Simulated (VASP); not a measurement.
# LaN (F-43m) in VASP: settings compared

LaN is run at these levels: r2SCAN, PBE; tasks: single point.

Program: VASP 6.6.1. These are calculated values, not measurements. Logs are shortened: lines on timing, memory, paths and dates and some standing lists are left out, and cuts for length are marked.

## (1) The cell of the first run

It takes space group F-43m (No. 216, cubic). The conventional cell has a = 5.605 Å, b = 5.605 Å, c = 5.605 Å, α = 90.00°, β = 90.00°, γ = 90.00°. Within 3.2 Å of La (site symmetry -43m) lie 4 N at 2.43 Å. Within 3.2 Å of N (site symmetry -43m) lie 4 La at 2.43 Å.

## (2) Single point, r2SCAN

POSCAR reads:

```
LaN
1.0
    0.0000000000      2.8023844611      2.8023844611
    2.8023844611      0.0000000000      2.8023844611
    2.8023844611      2.8023844611      0.0000000000
La N
1 1
Direct
    0.0000000000      0.0000000000      0.0000000000
    0.2500000000      0.2500000000      0.2500000000
```

INCAR.step1 reads:

```
SYSTEM = LaN
PREC     = Accurate       ! precision mode
ENCUT    = 660            ! plane-wave cutoff, eV
ISMEAR   = -1             ! smearing method
SIGMA    = 0.02           ! smearing width, eV
LREAL    = .FALSE.        ! projectors in reciprocal space
LASPH    = .TRUE.         ! aspherical terms in the spheres
NELM     = 200            ! most SCF steps
NBANDS   = 15             ! bands
GGA      = PE             ! functional
ALGO     = Normal         ! electronic algorithm
EDIFF    = 1E-5           ! SCF threshold, eV
LWAVE    = .TRUE.         ! write WAVECAR
LCHARG   = .FALSE.        ! write CHGCAR
GGA_COMPAT= .FALSE.      
LMAXMIX  = 6              ! l up to which the mixer works
```

INCAR.step2 reads:

```
SYSTEM = LaN
PREC     = Accurate       ! precision mode
ENCUT    = 660            ! plane-wave cutoff, eV
EDIFF    = 1E-6           ! SCF threshold, eV
ISMEAR   = -1             ! smearing method
SIGMA    = 0.02           ! smearing width, eV
LREAL    = .FALSE.        ! projectors in reciprocal space
LASPH    = .TRUE.         ! aspherical terms in the spheres
NELM     = 200            ! most SCF steps
ALGO     = Normal         ! electronic algorithm
ISIF     = 2              ! what is computed and relaxed
LWAVE    = .FALSE.        ! write WAVECAR
LCHARG   = .TRUE.         ! write CHGCAR
METAGGA  = R2SCAN         ! meta-GGA
LMIXTAU  = .TRUE.       
LELF     = .TRUE.         ! ELF
LVHAR    = .TRUE.       
NBANDS   = 15             ! bands
ISTART   = 1            
GGA_COMPAT= .FALSE.      
LMAXMIX  = 6              ! l up to which the mixer works
```

KPOINTS reads:

```
regular mesh
0
G
  8 8 8
  0 0 0
```

Potentials or basis: VASP PAW PBE potentials, release 64 (La, N).

The run is started by

```sh
$ cat potpaw_PBE.64/La/POTCAR potpaw_PBE.64/N/POTCAR > POTCAR
$ cp INCAR.step1 INCAR
$ mpirun -np 1 vasp_std > vasp.out
$ cp INCAR.step2 INCAR
$ mpirun -np 1 vasp_std > vasp.out
```

OUTCAR:

```text
SYSTEM = LaN
   PREC = Accurate
   ENCUT = 660
   EDIFF = 1E-6
   ISMEAR = -1
   LREAL = .FALSE.
   LASPH = .TRUE.
   NELM = 200
   ISIF = 2
   METAGGA = R2SCAN
   ISTART = 1

 ion  position               nearest neighbor table
   1  0.000  0.000  0.000-   2 2.43   2 2.43   2 2.43   2 2.43
   2  0.250  0.250  0.250-   1 2.43   1 2.43   1 2.43   1 2.43

  LATTYP: Found a face centered cubic cell.
 ALAT       =     5.6047689222

  Lattice vectors:

 A1 = (   0.0000000000,   2.8023844611,   2.8023844611)
 A2 = (   2.8023844611,   0.0000000000,   2.8023844611)
 A3 = (   2.8023844611,   2.8023844611,   0.0000000000)

Analysis of symmetry for initial positions (statically):
=====================================================================
 Subroutine PRICEL returns:
 Original cell was already a primitive cell.

 Routine SETGRP: Setting up the symmetry group for a
 face centered cubic supercell.

 Subroutine GETGRP returns: Found 24 space group operations
 (whereof 24 operations were pure point group operations)
 out of a pool of 48 trial point group operations.

The static configuration has the point symmetry T_d .

Analysis of symmetry for dynamics (positions and initial velocities):
=====================================================================
 Subroutine PRICEL returns:
 Original cell was already a primitive cell.

 Routine SETGRP: Setting up the symmetry group for a
 face centered cubic supercell.

 Subroutine GETGRP returns: Found 24 space group operations
 (whereof 24 operations were pure point group operations)
 out of a pool of 48 trial point group operations.

The dynamic configuration has the point symmetry T_d .

 Subroutine INISYM returns: Found 24 space group operations
 (whereof 24 operations are pure point group operations),
 and found     1 'primitive' translations

----------------------------------------------------------------------------------------

                                     Primitive cell

  volume of cell :      44.0163

  direct lattice vectors                    reciprocal lattice vectors
     0.000000000  2.802384461  2.802384461    -0.178419488  0.178419488  0.178419488
     2.802384461  0.000000000  2.802384461     0.178419488 -0.178419488  0.178419488
     2.802384461  2.802384461  0.000000000     0.178419488  0.178419488 -0.178419488

  length of vectors
     3.963170112  3.963170112  3.963170112     0.309031618  0.309031618  0.309031618

  position of ions in fractional coordinates (direct lattice)
     0.000000000  0.000000000  0.000000000
     0.250000000  0.250000000  0.250000000

  ion indices of the primitive-cell ions
   primitive index   ion index
                 1           1
                 2           2

----------------------------------------------------------------------------------------

 KPOINTS: regular mesh

Automatic generation of k-mesh.
 Grid dimensions read from file:
 generate k-points for:    8    8    8

 Generating k-lattice:

  Cartesian coordinates                     Fractional coordinates (reciprocal lattice)
    -0.022302436  0.022302436  0.022302436     0.125000000  0.000000000  0.000000000
     0.022302436 -0.022302436  0.022302436     0.000000000  0.125000000  0.000000000
     0.022302436  0.022302436 -0.022302436     0.000000000  0.000000000  0.125000000

  Length of vectors
     0.038628952  0.038628952  0.038628952

  Shift w.r.t. Gamma in fractional coordinates (k-lattice)
     0.000000000  0.000000000  0.000000000

 Subroutine IBZKPT returns following result:
 ===========================================

 Found     29 irreducible k-points:

 Following reciprocal coordinates:
            Coordinates               Weight
  0.000000  0.000000  0.000000      1.000000
  0.125000  0.000000  0.000000      8.000000
  0.250000  0.000000  0.000000      8.000000
  0.375000  0.000000  0.000000      8.000000
  0.500000  0.000000  0.000000      4.000000
  0.125000  0.125000  0.000000      6.000000
[... 16 lines left out ...]
  0.500000  0.250000  0.125000     48.000000
 -0.375000  0.250000  0.125000     24.000000
 [... further k-points ...]
   k-points           NKPTS =     29   k-points in BZ     NKDIM =     29   number of bands    NBANDS=     15
   number of dos      NEDOS =    301   number of ions     NIONS =      2
   total plane-waves  NPLWV =  46656
   dimension x,y,z NGX =    36 NGY =   36 NGZ =   36
   dimension x,y,z NGXF=    72 NGYF=   72 NGZF=   72
   ions per type =               1   1
   NGX,Y,Z   is equivalent  to a cutoff of  15.10, 15.10, 15.10 a.u.
   NGXF,Y,Z  is equivalent  to a cutoff of  30.20, 30.20, 30.20 a.u.
 SYSTEM =  LaN
   PREC   = accura    normal or accurate (medium, high low for compatibility)
   ISTART =      1    job   : 0-new  1-cont  2-samecut
   ICHARG =      0    charge: 1-file 2-atom 10-const
   ISPIN  =      1    spin polarized calculation?
   LNONCOLLINEAR =      F non collinear calculations
   LSORBIT =      F    spin-orbit coupling
   LASPH  =      T    aspherical Exc in radial PAW
   ENCUT  =  660.0 eV  48.51 Ry    6.96 a.u.   8.30  8.30  8.30*2*pi/ulx,y,z
   NELM   =    200;   NELMIN=  2; NELMDL=  0     # of ELM steps
   EDIFF  = 0.1E-05   stopping-criterion for ELM
   LREAL  =      F    real-space projection
   EDIFFG = 0.1E-04   stopping-criterion for IOM
   NSW    =      0    number of steps for IOM
   IBRION =     -1    ionic relax: 0-MD 1-quasi-New 2-CG
   NFREE  =      0    steps in history (QN), initial steepest desc. (CG)
   ISIF   =      2    stress and relaxation
   ISYM   =      2    0-nonsym 1-usesym 2-fastsym
   POTIM  = 0.5000    time-step for ionic-motion
   TEBEG  =    0.0;   TEEND  =   0.0 temperature during run
   PSTRESS=    0.0 pullay stress
   NELECT =      16.0000    total number of electrons
   NUPDOWN=      -1.0000    fix difference up-down
   EMIN   =  10.00;   EMAX   =-10.00  energy-range for DOS
   EFERMI =   0.00;   METHOD = LEGACY
   ISMEAR =    -1;   SIGMA  =   0.02  broadening in eV -4-tet -1-fermi 0-gaus
   EFERMI_NEDOS =   21; number of points for ismear=-14 and -15
   IALGO  =     38    algorithm
   IMIX   =      4    mixing-type and parameters
     AMIX     =   0.40;   BMIX     =  1.00
     AMIX_MAG =   1.60;   BMIX_MAG =  1.00
  volume/ion in A,a.u.               =      22.01       148.52
  Fermi-wavevector in a.u.,A,eV,Ry     =   1.168361  2.207882 18.572875  1.365068
  Thomas-Fermi vector in A             =   2.304849
   LORBIT       =      0    0 simple, 1 ext, 2 COOP (PROOUT), +10 PAW based schemes
   METAGGA = R2SCAN    functional components
   LHFCALC =     F    Hartree Fock is set to
   AEXX    =    0.0000 exact exchange contribution
   IVDW    =     0    specifies the selected vdW correction
   LEPSILON=     F    determine dielectric tensor
   LRPA    =     F    only Hartree local field effects (RPA)
 non-spin polarized calculation
  energy-cutoff  :      660.00
  volume of cell :       44.02
 maximum number of plane-waves:      1719
 NGX is ok and might be reduce to    36
   NGX = 17   NGY = 17   NGZ = 17

 number of electron      16.0000000 magnetization

 Free energy of the ion-electron system (eV)
  ---------------------------------------------------
  ext. energy  EPLUGINS =         0.00000000
  ---------------------------------------------------
  free energy    TOTEN  =       -41.85638500 eV

  energy without entropy =      -41.85638500  energy(sigma->0) =      -41.85638500

 E-fermi :   6.4078     XC(G=0): -10.1403

 val. band max:        5.9595775435   @ k =   0.5000   0.5000   0.0000
 cond. band min:       7.4882428757   @ k =   0.0000   0.0000   0.0000
 fundamental gap:      1.5286653323
 Fermi energy:         6.4077655080

 k-point     1 :       0.0000    0.0000    0.0000
  band No.  band energies     occupation
      1     -25.9157      2.00000
      2      -8.8208      2.00000
      3      -8.8208      2.00000
      4      -8.8208      2.00000
      5      -6.4098      2.00000
      6       3.9400      2.00000
      7       3.9400      2.00000
      8       3.9400      2.00000
      9       7.4882      0.00000
     10      10.3008      0.00000
     11      10.3008      0.00000
     12      10.3008      0.00000
     13      10.9649      0.00000
     14      10.9649      0.00000
     15      10.9649      0.00000

 k-point     2 :       0.1250    0.0000    0.0000
  band No.  band energies     occupation
      1     -25.8939      2.00000
      2      -9.2312      2.00000
      3      -8.8478      2.00000
      4      -8.8477      2.00000
      5      -6.0721      2.00000
      6       3.9384      2.00000
      7       4.0459      2.00000
      8       4.0459      2.00000
      9       7.9685      0.00000
     10      10.2131      0.00000
     11      10.2131      0.00000
     12      10.2532      0.00000
     13      10.8758      0.00000
     14      10.8758      0.00000
     15      10.9672      0.00000

 k-point     3 :       0.2500    0.0000    0.0000
  band No.  band energies     occupation
      1     -25.8407      2.00000
      2      -9.9541      2.00000
      3      -8.9115      2.00000
      4      -8.9115      2.00000
      5      -5.5567      2.00000
      6       4.2249      2.00000
      7       4.2816      2.00000
      8       4.2816      2.00000
      9       8.7283      0.00000
     10      10.0935      0.00000
     11      10.0935      0.00000
     12      10.2317      0.00000
     13      10.8091      0.00000
     14      10.8091      0.00000
     15      10.9729      0.00000
[... 343 lines left out ...]
 k-point    23 :       0.5000    0.2500    0.1250
  band No.  band energies     occupation
      1     -25.7568      2.00000
      2     -10.5407      2.00000
      3      -9.3365      2.00000
      4      -9.0705      2.00000
      5      -4.8972      2.00000
      6       4.2625      2.00000
      7       4.8176      2.00000
      8       5.2210      2.00000
      9       8.8926      0.00000
     10       9.7098      0.00000
     11      10.3186      0.00000
     12      10.4787      0.00000
     13      10.7327      0.00000
     14      10.8539      0.00000
     15      11.0191      0.00000

 k-point    24 :      -0.3750    0.2500    0.1250
  band No.  band energies     occupation
      1     -25.7384      2.00000
      2     -10.6662      2.00000
      3      -9.3972      2.00000
      4      -9.1067      2.00000
      5      -4.7933      2.00000
      6       4.5069      2.00000
      7       4.8037      2.00000
      8       5.4610      2.00000
      9       8.6974      0.00000
     10       9.8858      0.00000
     11      10.2864      0.00000
     12      10.4272      0.00000
     13      10.7977      0.00000
     14      10.8078      0.00000
     15      11.0127      0.00000

 [... further k-points ...]

------------------------ aborting loop because EDIFF is reached ----------------------------------------

  FORCE on cell =-STRESS in cart. coord.  units (eV):
  Direction    XX          YY          ZZ          XY          YZ          ZX
  --------------------------------------------------------------------------------------
  -------------------------------------------------------------------------------------
  Total       -0.0548871     -0.0548871     -0.0548871     -0.0000000      0.0000000      0.0000000
  in kB       -1.9978741     -1.9978741     -1.9978741     -0.0000000      0.0000000      0.0000000
  external PRESSURE =      -1.9978741 kB  Pullay stress =       0.0000000 kB

 VOLUME and BASIS-vectors are now :
 -----------------------------------------------------------------------------
  energy-cutoff  :      660.00
  volume of cell :       44.02
      direct lattice vectors                 reciprocal lattice vectors
     0.000000000  2.802384461  2.802384461    -0.178419488  0.178419488  0.178419488
     2.802384461  0.000000000  2.802384461     0.178419488 -0.178419488  0.178419488
     2.802384461  2.802384461  0.000000000     0.178419488  0.178419488 -0.178419488

 POSITION                                       TOTAL-FORCE (eV/Angst)
 -----------------------------------------------------------------------------------
      0.00000      0.00000      0.00000         0.000000     -0.000000      0.000000
      1.40119      1.40119      1.40119        -0.000000      0.000000     -0.000000
 -----------------------------------------------------------------------------------
    total drift:                                0.000000      0.000000      0.000000

  FREE ENERGIE OF THE ION-ELECTRON SYSTEM (eV)
  ---------------------------------------------------
  free  energy   TOTEN  =       -41.8563849993 eV

  energy  without entropy=      -41.8563849993  energy(sigma->0) =      -41.85638500
```

Wall time 2.9 min (1 thread of Intel Xeon 8481C, shared host); peak memory 0.24 GiB.

Results:

```yaml
Free_energy: -41.8564 eV
Pressure: -0.2 GPa
Band_gap_on_the_k_mesh: 1.53 eV (least direct gap 2.51 eV)
```

Caveat: the structure was generated, so it needn't be the stable form of LaN; the PAW data sets were made with another functional, which shifts forces and pressure a little; spin-orbit coupling is left out, which moves the levels of the heavy elements.

## (3) Single point, PBE

This run uses another cell than the first one, of 22.10 Å³/atom.

INCAR reads:

```
SYSTEM = LaN
  PREC = Accurate
  ENCUT = 600
  EDIFF = 1E-6
  ISMEAR = -1
  SIGMA = 0.02
  LREAL = .False.
  LASPH = .True.
  NELM = 200
  ALGO = Normal
  ISIF = 2
  LWAVE = .False.
  LCHARG = .False.
  GGA = PE
  NBANDS = 15
  GGA_COMPAT = .False.
  LMAXMIX = 6
```

KPOINTS reads:

```
Automatic mesh
0
Gamma
  6 6 6
  0 0 0
```

POSCAR reads:

```
LaN
1.0
    0.0000000000      2.8064594285      2.8064594285
    2.8064594285      0.0000000000      2.8064594285
    2.8064594285      2.8064594285      0.0000000000
La N
1 1
Direct
    0.0000000000      0.0000000000      0.0000000000
    0.2500000000      0.2500000000      0.2500000000
```

Potentials or basis: VASP PAW PBE potentials, release 64 (La, N).

The run is started by

```sh
$ cat potpaw_PBE.64/La/POTCAR potpaw_PBE.64/N/POTCAR > POTCAR
$ mpirun -np 1 vasp_std > vasp.out
```

OUTCAR:

```text
SYSTEM = LaN
   PREC = Accurate
   ENCUT = 600
   EDIFF = 1E-6
   ISMEAR = -1
   LREAL = .False.
   LASPH = .True.
   NELM = 200
   ISIF = 2
   GGA = PE

 ion  position               nearest neighbor table
   1  0.000  0.000  0.000-   2 2.43   2 2.43   2 2.43   2 2.43
   2  0.250  0.250  0.250-   1 2.43   1 2.43   1 2.43   1 2.43

  LATTYP: Found a face centered cubic cell.
 ALAT       =     5.6129188570

  Lattice vectors:

[... 462 lines left out ...]

------------------------ aborting loop because EDIFF is reached ----------------------------------------

  FORCE on cell =-STRESS in cart. coord.  units (eV):
  Direction    XX          YY          ZZ          XY          YZ          ZX
  --------------------------------------------------------------------------------------
  -------------------------------------------------------------------------------------
  Total       -0.0544730     -0.0544730     -0.0544730     -0.0000000     -0.0000000      0.0000000
  in kB       -1.9741752     -1.9741752     -1.9741752     -0.0000000     -0.0000000      0.0000000
  external PRESSURE =      -1.9741752 kB  Pullay stress =       0.0000000 kB

 VOLUME and BASIS-vectors are now :
 -----------------------------------------------------------------------------
  energy-cutoff  :      600.00
  volume of cell :       44.21
      direct lattice vectors                 reciprocal lattice vectors
     0.000000000  2.806459429  2.806459429    -0.178160423  0.178160423  0.178160423
     2.806459429  0.000000000  2.806459429     0.178160423 -0.178160423  0.178160423
     2.806459429  2.806459429  0.000000000     0.178160423  0.178160423 -0.178160423

 POSITION                                       TOTAL-FORCE (eV/Angst)
 -----------------------------------------------------------------------------------
      0.00000      0.00000      0.00000        -0.000000     -0.000000     -0.000000
      1.40323      1.40323      1.40323         0.000000      0.000000      0.000000
 -----------------------------------------------------------------------------------
    total drift:                               -0.000000     -0.000000     -0.000000

  FREE ENERGIE OF THE ION-ELECTRON SYSTEM (eV)
  ---------------------------------------------------
  free  energy   TOTEN  =       -15.7610862287 eV

  energy  without entropy=      -15.7610862286  energy(sigma->0) =      -15.76108623
```

OSZICAR:

```text
N       E                     dE             d eps       ncg     rms          rms(c)
DAV:   1     0.148137769250E+03    0.14814E+03   -0.66164E+03   488   0.168E+03
DAV:   2     0.607500557486E+01   -0.14206E+03   -0.12121E+03   591   0.227E+02
DAV:   3    -0.185122666099E+02   -0.24587E+02   -0.22826E+02   699   0.125E+02
DAV:   4    -0.193451561604E+02   -0.83289E+00   -0.82680E+00   818   0.216E+01
DAV:   5    -0.194100006202E+02   -0.64844E-01   -0.64831E-01   684   0.523E+00    0.107E+01
DAV:   6    -0.160998949928E+02    0.33101E+01   -0.32430E+01   832   0.324E+01    0.595E+00
DAV:   7    -0.157774450849E+02    0.32245E+00   -0.29095E+00   864   0.145E+01    0.266E+00
DAV:   8    -0.157682532196E+02    0.91919E-02   -0.36701E-01   849   0.536E+00    0.904E-01
DAV:   9    -0.157598264611E+02    0.84268E-02   -0.65613E-02   881   0.194E+00    0.422E-01
DAV:  10    -0.157609340971E+02   -0.11076E-02   -0.50090E-03   825   0.829E-01    0.918E-02
DAV:  11    -0.157610269932E+02   -0.92896E-04   -0.72850E-04   777   0.167E-01    0.616E-02
DAV:  12    -0.157610748474E+02   -0.47854E-04   -0.11396E-04   582   0.749E-02    0.831E-03
DAV:  13    -0.157610862489E+02   -0.11402E-04   -0.29269E-05   799   0.406E-02    0.109E-02
DAV:  14    -0.157610862287E+02    0.20291E-07   -0.17494E-06   651   0.165E-02
   1 F= -.15761086E+02 E0= -.15761086E+02  d E =-.336901E-11
```

stdout:

```text
POSCAR found type information on POSCAR LaN
 POSCAR found :  2 types and       2 ions
 scaLAPACK will be used
 LDA part: xc-table for (Slater+PW92), standard interpolation
 POSCAR, INCAR and KPOINTS ok, starting setup
 FFT: planning ... GRIDC
 FFT: planning ... GRID_SOFT
 FFT: planning ... GRID
 WAVECAR not read
 entering main loop
```

Run time: 15 s. Hardware: 1 thread of Intel Xeon (Emerald Rapids), shared host; peak memory 0.19 GiB.

Results:

* Free energy: -15.7611 eV
* Pressure: -0.2 GPa
* Band gap on the k mesh: 1.19 eV (least direct gap 2.25 eV)

Caveat: the structure was generated, so it needn't be the stable form of LaN; spin-orbit coupling is left out, which moves the levels of the heavy elements.
